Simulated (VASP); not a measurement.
TlGeF$_{3}$ (cubic perovskite): one r²SCAN single-point calculation in two programs

```cif
data_structure
_symmetry_space_group_name_H-M 'P 1'
_symmetry_Int_Tables_number 1
_cell_length_a 4.4168
_cell_length_b 4.4168
_cell_length_c 4.4168
_cell_angle_alpha 90.000
_cell_angle_beta 90.000
_cell_angle_gamma 90.000
_cell_volume 86.16
loop_
_atom_site_label
_atom_site_type_symbol
_atom_site_fract_x
_atom_site_fract_y
_atom_site_fract_z
_atom_site_occupancy
Tl1 Tl 0.00000 0.00000 0.00000 1
Ge1 Ge 0.50000 0.50000 0.50000 1
F1 F 0.50000 0.50000 0.00000 1
F2 F 0.50000 0.00000 0.50000 1
F3 F 0.00000 0.50000 0.50000 1
```

Each program uses its own PAW datasets. VASP's cell holds 48 valence electrons and the unnamed code's 48. The unnamed code's stress includes a Pulay correction; VASP's doesn't.

Cutoffs: 520 eV in VASP, 500 eV in the unnamed code. k meshes: 6×6×6 and 6×6×6.

|  | VASP | unnamed code |
| --- | --- | --- |
| gap between bands v and c | 1.48 eV | 1.48 eV |
| least direct gap | 2.36 eV | 2.37 eV |
| pressure | -0.2 GPa | 0.0 GPa |

Band v is the last that the valence electrons fill when counted band by band, and c is the next. Levels in eV from the top of v, the unnamed code:

```json
{"point": "Γ", "v−1": "-5.43", "v": "-5.34", "c": "4.36", "c+1": "4.36"}
{"point": "X", "v−1": "-3.97", "v": "-2.89", "c": "1.80", "c+1": "3.63"}
{"point": "M", "v−1": "-3.99", "v": "-1.31", "c": "1.48", "c+1": "1.48"}
{"point": "R", "v−1": "-5.03", "v": "0.00", "c": "2.37", "c+1": "2.37"}
```

VASP:

| point | v−1 | v | c | c+1 |
| --- | --- | --- | --- | --- |
| Γ | -5.42 | -5.36 | 4.37 | 4.37 |
| X | -3.97 | -2.89 | 1.79 | 3.62 |
| M | -3.99 | -1.31 | 1.48 | 1.48 |
| R | -5.02 | 0.00 | 2.36 | 2.36 |

Timing: the r2SCAN single point behind this (5 atoms in its input) took 2.9 min (wall time) on one MPI rank of Intel Xeon Platinum 8488C. The command was `mpirun -np 1 vasp_std`. The host was shared with other jobs, which can slow a run.
